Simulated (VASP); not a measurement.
```yaml
crystal:
  lattice:
    - [4.28009, 0.00000, 0.00000]
    - [0.00000, 4.28009, 0.00000]
    - [0.00000, 0.00000, 4.28009]
  atoms:
    - { symbol: Cs, position: [0.00000, 0.00000, 0.00000] }
    - { symbol: Au, position: [0.50000, 0.50000, 0.50000] }
```

Calculation: r2SCAN meta-GGA, VASP's PBE PAW potentials (set 64) (plane waves; VASP). Run with 400 eV cut-off, 11×11×11 Γ-centred mesh, Gaussian smearing of 0.010 eV, potentials Cs_sv Au.

Question: What does the run give for the energy per atom (σ→0)?

Answer: 
- energy per atom (σ→0) = -38.171 eV/atom

Only differences to runs with the same potentials and settings are physical.

The structure comes from a computed database's CsAu entry (Pm-3m); how it stands against other phases isn't given here. It was relaxed first.
